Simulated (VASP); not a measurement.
All values below come from PBE GGA, VASP's PBE PAW potentials (set 64) (plane waves; VASP).

VASP ran on this input.

INCAR:
```
! general
SYSTEM =Ga32HP32
PREC   =Normal
ENCUT  =400
LREAL  =Auto
LASPH  =.True.
ISYM   =0
NELECT =255.0

! electronic loop
EDIFF  =1E-5
NELM   =100
NELMIN =4
ALGO   =Fast
LMAXMIX=4

! smearing
ISMEAR =0
SIGMA  =0.05

! functional
GGA    =PE

! spin
ISPIN  =2
MAGMOM =65*0.0154
NUPDOWN=1

! ions
IBRION =2
NSW    =60
ISIF   =2
EDIFFG =-0.03

! output
LWAVE  =.False.
LCHARG =.False.
LORBIT =10
```

File KPOINTS:
```
Automatic mesh
0
Gamma
1 1 1
0 0 0
```

File POSCAR:
```
Ga32HP32
1
   11.0671092084     0.0000000000     0.0000000000
    0.0000000000    11.0671092084     0.0000000000
   -0.0000000000    -0.0000000000    11.0671092084
Ga P H
32 32 1
Direct
  0.5000000000   0.0000000000   0.0000000000
  0.7500000000   0.2500000000   0.0000000000
  0.7500000000   0.0000000000   0.2500000000
  0.0000000000   0.0000000000   0.0000000000
  0.2500000000   0.2500000000   0.0000000000
  0.5000000000   0.5000000000   0.0000000000
  0.7500000000   0.7500000000   0.0000000000
  0.2500000000   0.0000000000   0.2500000000
  0.5018570000   0.2545110000   0.2512540000
  0.7500000000   0.5000000000   0.2500000000
  0.5000000000   0.0000000000   0.5000000000
  0.7500000000   0.2500000000   0.5000000000
  0.7500000000   0.0000000000   0.7500000000
  0.0000000000   0.5000000000   0.0000000000
  0.2500000000   0.7500000000   0.0000000000
  0.0000000000   0.2500000000   0.2500000000
  0.2496280000   0.5004010000   0.2507020000
  0.5000000000   0.7500000000   0.2500000000
  0.0000000000   0.0000000000   0.5000000000
  0.2456200000   0.2464350000   0.4976640000
  0.4980810000   0.5003660000   0.4964600000
  0.7500000000   0.7500000000   0.5000000000
  0.2500000000   0.0000000000   0.7500000000
  0.5000000000   0.2500000000   0.7500000000
  0.7500000000   0.5000000000   0.7500000000
  0.0000000000   0.7500000000   0.2500000000
  0.0000000000   0.5000000000   0.5000000000
  0.2500000000   0.7500000000   0.5000000000
  0.0000000000   0.2500000000   0.7500000000
  0.2500000000   0.5000000000   0.7500000000
  0.5000000000   0.7500000000   0.7500000000
  0.0000000000   0.7500000000   0.7500000000
  0.6250000000   0.1250000000   0.1250000000
  0.8750000000   0.3750000000   0.1250000000
  0.8750000000   0.1250000000   0.3750000000
  0.1250000000   0.1250000000   0.1250000000
  0.3775060000   0.3754480000   0.1218650000
  0.6250000000   0.6250000000   0.1250000000
  0.8750000000   0.8750000000   0.1250000000
  0.3781230000   0.1259680000   0.3745900000
  0.6205810000   0.3716930000   0.3763330000
  0.8750000000   0.6250000000   0.3750000000
  0.6250000000   0.1250000000   0.6250000000
  0.8750000000   0.3750000000   0.6250000000
  0.8750000000   0.1250000000   0.8750000000
  0.1250000000   0.6250000000   0.1250000000
  0.3750000000   0.8750000000   0.1250000000
  0.1256170000   0.3750980000   0.3750620000
  0.3707370000   0.6222330000   0.3728250000
  0.6250000000   0.8750000000   0.3750000000
  0.1250000000   0.1250000000   0.6250000000
  0.3782530000   0.3705100000   0.6215560000
  0.6250000000   0.6250000000   0.6250000000
  0.8750000000   0.8750000000   0.6250000000
  0.3750000000   0.1250000000   0.8750000000
  0.6250000000   0.3750000000   0.8750000000
  0.8750000000   0.6250000000   0.8750000000
  0.1250000000   0.8750000000   0.3750000000
  0.1250000000   0.6250000000   0.6250000000
  0.3750000000   0.8750000000   0.6250000000
  0.1250000000   0.3750000000   0.8750000000
  0.3750000000   0.6250000000   0.8750000000
  0.6250000000   0.8750000000   0.8750000000
  0.1250000000   0.8750000000   0.8750000000
  0.3730020000   0.3733460000   0.3774440000
```

POTCAR, in this order: Ga P H (PBE.64 set). Program: vasp_gam.

Output

File OUTCAR:
```
 ion  position               nearest neighbor table
   1  0.500  0.000  0.000-  33 2.40  47 2.40  55 2.40  63 2.40
   2  0.750  0.250  0.000-  33 2.40  34 2.40  45 2.40  56 2.40
   3  0.750  0.000  0.250-  33 2.40  35 2.40  39 2.40  50 2.40
   4  0.000  0.000  0.000-  36 2.40  39 2.40  45 2.40  64 2.40
   5  0.250  0.250  0.000-  37 2.40  36 2.40  55 2.40  61 2.40
   6  0.500  0.500  0.000-  37 2.36  38 2.40  56 2.40  62 2.40
   7  0.750  0.750  0.000-  38 2.40  39 2.40  57 2.40  63 2.40
   8  0.250  0.000  0.250-  36 2.40  47 2.40  58 2.40  40 2.42
   9  0.502  0.255  0.251-  41 2.31  37 2.39  40 2.40  33 2.42
  10  0.750  0.500  0.250-  34 2.40  38 2.40  42 2.40  41 2.45
  11  0.500  0.000  0.500-  40 2.39  43 2.40  50 2.40  60 2.40
  12  0.750  0.250  0.500-  41 2.40  35 2.40  43 2.40  44 2.40
  13  0.750  0.000  0.750-  43 2.40  45 2.40  54 2.40  63 2.40
  14  0.000  0.500  0.000-  34 2.40  46 2.40  57 2.40  61 2.40
  15  0.250  0.750  0.000-  46 2.40  47 2.40  62 2.40  64 2.40
  16  0.000  0.250  0.250-  34 2.40  35 2.40  36 2.40  48 2.40
  17  0.250  0.500  0.251-  49 2.33  48 2.39  46 2.40  37 2.44
  18  0.500  0.750  0.250-  38 2.40  47 2.40  50 2.40  49 2.43
  19  0.000  0.000  0.500-  35 2.40  51 2.40  54 2.40  58 2.40
  20  0.246  0.246  0.498-  51 2.36  48 2.37  40 2.40  52 2.43
  21  0.498  0.500  0.496-  41 2.37  49 2.38  52 2.40  53 2.43
  22  0.750  0.750  0.500-  42 2.40  50 2.40  53 2.40  54 2.40
  23  0.250  0.000  0.750-  51 2.40  55 2.40  60 2.40  64 2.40
  24  0.500  0.250  0.750-  52 2.37  43 2.40  55 2.40  56 2.40
...
```

**OSZICAR**
```
...
   6 F= -.29382175E+03 E0= -.29378050E+03  d E =-.260039E-01  mag=     1.0000
       N       E                     dE             d eps       ncg     rms          rms(c)
DAV:   1    -0.293845467536E+03   -0.23725E-01   -0.23953E+00   644   0.289E+00    0.762E-01
RMM:   2    -0.293853745430E+03   -0.82779E-02   -0.11956E-01   644   0.764E-01    0.251E-01
RMM:   3    -0.293855988623E+03   -0.22432E-02   -0.27724E-02   680   0.347E-01    0.197E-01
RMM:   4    -0.293856131187E+03   -0.14256E-03   -0.35090E-03   663   0.142E-01    0.150E-01
RMM:   5    -0.293856117146E+03    0.14041E-04   -0.17622E-03   647   0.805E-02    0.451E-02
RMM:   6    -0.293856138111E+03   -0.20965E-04   -0.30911E-04   653   0.388E-02    0.267E-02
RMM:   7    -0.293856109951E+03    0.28161E-04   -0.11571E-04   628   0.191E-02    0.157E-02
RMM:   8    -0.293856110775E+03   -0.82411E-06   -0.68701E-05   595   0.134E-02
   7 F= -.29385611E+03 E0= -.29381765E+03  d E =-.603693E-01  mag=     1.0000
       N       E                     dE             d eps       ncg     rms          rms(c)
DAV:   1    -0.293856149749E+03   -0.39799E-04   -0.33716E-01   680   0.108E+00    0.252E-01
RMM:   2    -0.293857349216E+03   -0.11995E-02   -0.15601E-02   644   0.286E-01    0.836E-02
RMM:   3    -0.293857649748E+03   -0.30053E-03   -0.32398E-03   676   0.128E-01    0.735E-02
RMM:   4    -0.293857657902E+03   -0.81539E-05   -0.41759E-04   657   0.509E-02    0.418E-02
RMM:   5    -0.293857665491E+03   -0.75890E-05   -0.15356E-04   644   0.267E-02    0.138E-02
RMM:   6    -0.293857666198E+03   -0.70769E-06   -0.28966E-05   435   0.124E-02
   8 F= -.29385767E+03 E0= -.29381918E+03  d E =-.619248E-01  mag=     1.0000
       N       E                     dE             d eps       ncg     rms          rms(c)
DAV:   1    -0.293868819980E+03   -0.11154E-01   -0.52746E-01   654   0.134E+00    0.399E-01
RMM:   2    -0.293871402742E+03   -0.25828E-02   -0.32730E-02   644   0.398E-01    0.104E-01
RMM:   3    -0.293871991450E+03   -0.58871E-03   -0.63789E-03   678   0.176E-01    0.102E-01
RMM:   4    -0.293871991779E+03   -0.32976E-06   -0.83005E-04   659   0.706E-02    0.661E-02
RMM:   5    -0.293871986569E+03    0.52099E-05   -0.36990E-04   644   0.385E-02    0.209E-02
RMM:   6    -0.293871987712E+03   -0.11423E-05   -0.62422E-05   576   0.181E-02
   9 F= -.29387199E+03 E0= -.29383350E+03  d E =-.143215E-01  mag=     1.0000
       N       E                     dE             d eps       ncg     rms          rms(c)
DAV:   1    -0.293872820063E+03   -0.83349E-03   -0.10963E-01   712   0.610E-01    0.185E-01
RMM:   2    -0.293873380290E+03   -0.56023E-03   -0.70801E-03   644   0.184E-01    0.493E-02
RMM:   3    -0.293873516749E+03   -0.13646E-03   -0.14243E-03   686   0.821E-02    0.494E-02
RMM:   4    -0.293873515703E+03    0.10456E-05   -0.17138E-04   650   0.324E-02    0.315E-02
RMM:   5    -0.293873515821E+03   -0.11827E-06   -0.86057E-05   633   0.182E-02
  10 F= -.29387352E+03 E0= -.29383504E+03  d E =-.158496E-01  mag=     1.0000
       N       E                     dE             d eps       ncg     rms          rms(c)
DAV:   1    -0.293876753925E+03   -0.32382E-02   -0.94334E-02   648   0.568E-01    0.181E-01
RMM:   2    -0.293877273335E+03   -0.51941E-03   -0.63051E-03   644   0.173E-01    0.470E-02
RMM:   3    -0.293877379517E+03   -0.10618E-03   -0.11623E-03   676   0.757E-02    0.393E-02
RMM:   4    -0.293877376307E+03    0.32100E-05   -0.14695E-04   657   0.305E-02    0.243E-02
RMM:   5    -0.293877376058E+03    0.24880E-06   -0.63473E-05   610   0.162E-02
  11 F= -.29387738E+03 E0= -.29383889E+03  d E =-.386024E-02  mag=     1.0000
       N       E                     dE             d eps       ncg     rms          rms(c)
DAV:   1    -0.293877994597E+03   -0.61829E-03   -0.64538E-02   700   0.470E-01    0.151E-01
RMM:   2    -0.293878361495E+03   -0.36690E-03   -0.44300E-03   644   0.145E-01    0.396E-02
RMM:   3    -0.293878441099E+03   -0.79604E-04   -0.84297E-04   684   0.639E-02    0.348E-02
RMM:   4    -0.293878438435E+03    0.26641E-05   -0.10191E-04   639   0.255E-02    0.209E-02
RMM:   5    -0.293878439064E+03   -0.62964E-06   -0.49969E-05   535   0.140E-02
  12 F= -.29387844E+03 E0= -.29383996E+03  d E =-.492324E-02  mag=     1.0000
       N       E                     dE             d eps       ncg     rms          rms(c)
DAV:   1    -0.293880178031E+03   -0.17396E-02   -0.77968E-02   648   0.514E-01    0.146E-01
RMM:   2    -0.293880500356E+03   -0.32233E-03   -0.40549E-03   644   0.141E-01    0.414E-02
RMM:   3    -0.293880576131E+03   -0.75775E-04   -0.83596E-04   690   0.630E-02    0.365E-02
RMM:   4    -0.293880573640E+03    0.24903E-05   -0.95369E-05   631   0.248E-02
  13 F= -.29388057E+03 E0= -.29384210E+03  d E =-.213458E-02  mag=     1.0000
       N       E                     dE             d eps       ncg     rms          rms(c)
DAV:   1    -0.293880775365E+03   -0.19923E-03   -0.98794E-03   736   0.183E-01    0.542E-02
RMM:   2    -0.293880811094E+03   -0.35729E-04   -0.49155E-04   644   0.493E-02    0.168E-02
RMM:   3    -0.293880822626E+03   -0.11533E-04   -0.11960E-04   671   0.230E-02    0.137E-02
RMM:   4    -0.293880822937E+03   -0.31128E-06   -0.13470E-05   390   0.903E-03
  14 F= -.29388082E+03 E0= -.29384235E+03  d E =-.238387E-02  mag=     1.0000
       N       E                     dE             d eps       ncg     rms          rms(c)
DAV:   1    -0.293880395054E+03    0.42757E-03   -0.40694E-02   644   0.371E-01    0.106E-01
RMM:   2    -0.293880557886E+03   -0.16283E-03   -0.20707E-03   644   0.101E-01    0.305E-02
RMM:   3    -0.293880597778E+03   -0.39892E-04   -0.43756E-04   691   0.454E-02    0.264E-02
RMM:   4    -0.293880596751E+03    0.10273E-05   -0.49193E-05   540   0.178E-02
  15 F= -.29388060E+03 E0= -.29384213E+03  d E =-.215769E-02  mag=     1.0000
       N       E                     dE             d eps       ncg     rms          rms(c)
DAV:   1    -0.293880742740E+03   -0.14496E-03   -0.23079E-02   644   0.280E-01    0.773E-02
RMM:   2    -0.293880840326E+03   -0.97587E-04   -0.11994E-03   644   0.769E-02    0.209E-02
RMM:   3    -0.293880858436E+03   -0.18110E-04   -0.21752E-04   671   0.334E-02    0.179E-02
RMM:   4    -0.293880858122E+03    0.31396E-06   -0.29931E-05   427   0.136E-02
  16 F= -.29388086E+03 E0= -.29384239E+03  d E =-.241906E-02  mag=     1.0000
       N       E                     dE             d eps       ncg     rms          rms(c)
DAV:   1    -0.293881610160E+03   -0.75172E-03   -0.69466E-02   644   0.474E-01    0.129E-01
RMM:   2    -0.293881870836E+03   -0.26068E-03   -0.32677E-03   644   0.127E-01    0.342E-02
RMM:   3    -0.293881931754E+03   -0.60918E-04   -0.67129E-04   686   0.570E-02    0.332E-02
RMM:   4    -0.293881931430E+03    0.32438E-06   -0.79819E-05   600   0.225E-02
  17 F= -.29388193E+03 E0= -.29384347E+03  d E =-.107331E-02  mag=     1.0000
       N       E                     dE             d eps       ncg     rms          rms(c)
DAV:   1    -0.293881977292E+03   -0.45538E-04   -0.48039E-03   720   0.124E-01    0.367E-02
RMM:   2    -0.293881991980E+03   -0.14688E-04   -0.21244E-04   644   0.328E-02    0.117E-02
RMM:   3    -0.293881997214E+03   -0.52342E-05   -0.54338E-05   528   0.155E-02    0.993E-03
RMM:   4    -0.293881997723E+03   -0.50972E-06   -0.69028E-06   379   0.622E-03
  18 F= -.29388200E+03 E0= -.29384354E+03  d E =-.113960E-02  mag=     1.0000
       N       E                     dE             d eps       ncg     rms          rms(c)
DAV:   1    -0.293882346998E+03   -0.34978E-03   -0.42168E-02   644   0.372E-01    0.107E-01
RMM:   2    -0.293882516636E+03   -0.16964E-03   -0.21194E-03   644   0.102E-01    0.291E-02
RMM:   3    -0.293882555862E+03   -0.39225E-04   -0.43543E-04   686   0.455E-02    0.262E-02
RMM:   4    -0.293882554667E+03    0.11951E-05   -0.49551E-05   543   0.179E-02
  19 F= -.29388255E+03 E0= -.29384413E+03  d E =-.556943E-03  mag=     1.0000
```

OUTCAR:
```
------------------------ aborting loop because EDIFF is reached ----------------------------------------
  FORCE on cell =-STRESS in cart. coord.  units (eV):
  Direction    XX          YY          ZZ          XY          YZ          ZX
  --------------------------------------------------------------------------------------
  Total      -14.0168981    -14.0535516    -14.0043005      0.0557891     -0.5830486     -0.2468985
  in kB      -16.5676119    -16.6109353    -16.5527218      0.0659413     -0.6891485     -0.2918277
  external PRESSURE =     -16.5770897 kB  Pullay stress =       0.0000000 kB
  volume of cell :     1355.51
      direct lattice vectors                 reciprocal lattice vectors
    11.067109208  0.000000000  0.000000000     0.090357832  0.000000000  0.000000000
     0.000000000 11.067109208  0.000000000     0.000000000  0.090357832  0.000000000
     0.000000000  0.000000000 11.067109208     0.000000000  0.000000000  0.090357832
  FREE ENERGIE OF THE ION-ELECTRON SYSTEM (eV)
  ---------------------------------------------------
  free  energy   TOTEN  =      -293.8825546667 eV

  energy  without entropy=     -293.8057039585  energy(sigma->0) =     -293.84412931

 total charge

# of ion       s       p       d       tot
------------------------------------------
    1        1.048   1.211   0.150   2.409
    2        1.048   1.212   0.150   2.410
    3        1.048   1.212   0.150   2.411
    4        1.051   1.212   0.150   2.414
    5        1.050   1.217   0.152   2.419
    6        1.050   1.219   0.152   2.422
    7        1.051   1.213   0.151   2.415
    8        1.050   1.217   0.152   2.419
    9        1.036   1.181   0.165   2.382
   10        1.050   1.218   0.152   2.420
   11        1.050   1.218   0.152   2.421
   12        1.050   1.218   0.152   2.420
   13        1.051   1.214   0.151   2.416
   14        1.048   1.211   0.150   2.409
   15        1.048   1.212   0.150   2.410
   16        1.050   1.217   0.152   2.419
   17        1.037   1.180   0.164   2.381
   18        1.050   1.218   0.152   2.420
   19        1.048   1.212   0.150   2.411
   20        1.038   1.180   0.164   2.381
   21        1.037   1.182   0.165   2.384
   22        1.048   1.212   0.150   2.411
   23        1.048   1.211   0.150   2.409
   24        1.050   1.216   0.152   2.418
   25        1.048   1.212   0.150   2.411
   26        1.048   1.212   0.150   2.410
   27        1.050   1.217   0.152   2.419
   28        1.050   1.217   0.152   2.419
   29        1.048   1.211   0.150   2.409
   30        1.050   1.216   0.152   2.417
   31        1.048   1.212   0.150   2.410
   32        1.051   1.213   0.151   2.415
   33        1.025   1.483   0.000   2.507
   34        1.019   1.503   0.000   2.522
   35        1.019   1.503   0.000   2.522
   36        1.017   1.500   0.000   2.516
   37        1.022   1.501   0.000   2.524
   38        1.017   1.501   0.000   2.517
   39        1.018   1.499   0.000   2.516
   40        1.022   1.501   0.000   2.523
   41        1.022   1.502   0.000   2.524
   42        1.019   1.503   0.000   2.522
   43        1.017   1.500   0.000   2.517
   44        1.019   1.503   0.000   2.522
   45        1.017   1.499   0.000   2.517
   46        1.024   1.483   0.000   2.507
   47        1.019   1.503   0.000   2.522
   48        1.022   1.501   0.000   2.523
   49        1.022   1.501   0.000   2.523
   50        1.019   1.504   0.000   2.522
   51        1.024   1.484   0.000   2.508
   52        1.022   1.501   0.000   2.523
   53        1.025   1.481   0.000   2.506
   54        1.017   1.500   0.000   2.517
   55        1.019   1.503   0.000   2.522
   56        1.019   1.503   0.000   2.522
   57        1.018   1.499   0.000   2.517
   58        1.019   1.503   0.000   2.522
   59        1.017   1.501   0.000   2.517
   60        1.019   1.503   0.000   2.522
   61        1.019   1.502   0.000   2.521
   62        1.019   1.503   0.000   2.522
   63        1.018   1.499   0.000   2.517
   64        1.017   1.499   0.000   2.517
   65        0.499   0.006   0.000   0.505
--------------------------------------------------
tot         66.659  86.699   4.886 158.243

 magnetization (x)

# of ion       s       p       d       tot
------------------------------------------
    1       -0.001   0.002   0.003   0.004
    2       -0.001   0.002   0.003   0.004
    3       -0.001   0.002   0.003   0.004
    4       -0.001   0.002   0.003   0.004
    5       -0.001   0.002   0.003   0.004
    6       -0.001   0.002   0.003   0.004
    7       -0.001   0.002   0.003   0.004
    8       -0.001   0.002   0.003   0.004
    9       -0.001   0.003   0.003   0.005
   10       -0.001   0.002   0.003   0.004
   11       -0.001   0.002   0.003   0.004
   12       -0.001   0.002   0.003   0.004
   13       -0.001   0.002   0.003   0.004
   14       -0.001   0.002   0.003   0.004
   15       -0.001   0.002   0.003   0.004
   16       -0.001   0.002   0.003   0.004
...
```
(Selected blocks of OUTCAR.)

**CONTCAR**
```
Ga32HP32
   1.00000000000000
    11.0671092083999998    0.0000000000000000    0.0000000000000000
     0.0000000000000000   11.0671092083999998    0.0000000000000000
     0.0000000000000000    0.0000000000000000   11.0671092083999998
  Ga              P               H
    32    32     1
Direct
     0.5016573742880694    0.0014604885682951    0.0013782174187020
     0.7487789972232944    0.2486630189303730    0.0010600329982553
     0.7488072428759341    0.0009193473301903    0.2485056961180455
     0.9997129715686126    0.9997477936584631    0.9996214080461657
     0.2495405743122824    0.2495088296493691    0.9973791390549037
     0.5005152161601302    0.5006308886066948    0.9971395666061430
     0.7496808356316937    0.7497663128164743    0.9996158167875816
     0.2492603042596157    0.9975398768444250    0.2493222093269067
     0.4906474933888079    0.2594174957667436    0.2593838879462633
     0.7522057231798265    0.5003675916084861    0.2490659528137215
     0.5004749716411955    0.9972110511257961    0.5003856734123786
     0.7522785126769558    0.2490718928878229    0.5004533749322660
     0.7500308455958465    0.9994765684675264    0.7498881540277129
     0.0012706306524227    0.5016268837382218    0.0010923362017332
     0.2485916831328955    0.7488707526586266    0.0009584539847352
     0.9976517794723175    0.2492587058787694    0.2492749791011594
     0.2589517374372314    0.4908012500664500    0.2589079543218682
     0.5003686483684117    0.7522080096855182    0.2491332601403297
     0.0006858367792075    0.0007780119477612    0.5015865658600843
     0.2580061894843688    0.2579777478255320    0.4914636764469649
     0.4904825968853469    0.4902855885288098    0.4905305281808764
     0.7487291079245270    0.7486633156038390    0.5009158822054167
     0.2484191615430270    0.0006136224311898    0.7491328342399749
     0.5005559358536835    0.2491321005890235    0.7520672205221811
     0.7488025401069873    0.5012519371066622    0.7488876318740666
     0.0008247590737098    0.7491086237783753    0.2483229543589522
     0.9971310239933091    0.5004464932835331    0.5003360076399741
     0.2491897268407426    0.7522192798677634    0.5003439912086736
     0.0006066404871692    0.2484543949391040    0.7491100732936848
     0.2493941405161394    0.5004650359714410    0.7519525117519344
     0.5014081148520968    0.7490502941699501    0.7488400894905218
     0.9997337889601784    0.7496516624259146    0.7497346213852484
     0.6216507214266757    0.1287289514049089    0.1286550510590107
     0.8751488993124986    0.3750040268627519    0.1231623638781311
     0.8750366671851267    0.1232560155498688    0.3748361890560549
     0.1252039451839164    0.1250563771334935    0.1246792623068221
     0.3751751952237770    0.3751492719144030    0.1194391066467010
     0.6247768740214907    0.6247367520088376    0.1249014668335669
     0.8747150340317094    0.8749435696652426    0.1245482614620743
     0.3748640133930047    0.1195083055528319    0.3749775557098139
     0.6305614508558570    0.3750271592141475    0.3750583348074751
     0.8749679841183334    0.6265845655061343    0.3746082563799065
     0.6250823319933086    0.1246895159750970    0.6247258876332550
     0.8749056480151862    0.3748993450081612    0.6265398339633459
     0.8746125330864147    0.1247369048060941    0.8750085784055470
     0.1284233378112460    0.6218066095526179    0.1283510453732679
     0.3750811247151822    0.8750791580033929    0.1232108282719152
     0.1196576642202723    0.3747212236942514    0.3749368984154460
     0.3750422510312995    0.6301274806811716    0.3748400978233037
     0.6265590447158317    0.8749297244014350    0.3747128159904805
     0.1278657213134810    0.1278705575456443    0.6220492011319011
     0.3748503929003754    0.3745097441811325    0.6298399616000904
     0.6216225685875756    0.6215524227903390    0.6214653474176728
     0.8748475381723285    0.8745278582144181    0.6248143269534345
     0.3751172665794594    0.1232769361166980    0.8748647623684357
     0.6265967792877413    0.3749290246625789    0.8748390490946172
     0.8749716271339681    0.6249292548309144    0.8748693099148921
     0.1233050797696960    0.8750141882772902    0.3748827754097896
     0.1250239998472363    0.6247529259294592    0.6245261172107431
     0.3749685556173228    0.8749265098080652    0.6264837239940138
     0.1234981597525366    0.3750328079276056    0.8747478287598635
     0.3750760065223733    0.6267264712732402    0.8746971379677358
     0.6250774558969030    0.8751249526651700    0.8750129725953634
     0.1247105270512388    0.8745965873822800    0.8748888865274798
     0.3756134960605964    0.3746089347031774    0.3747910633404166
```

The cell is charged, with a uniform compensating background. The supercell is sampled at Γ alone, which is coarse: total energies, pressure and levels can be off, energies of defects by several tenths of an eV.

The cell is a supercell with a defect, built from GaP (zinc blende): H_i, charge +2. The unpaired spin is spread over the host, mostly on its P atoms, with none on H: this is H⁺ plus a delocalised hole in the valence band, not a true +2 state of the defect.
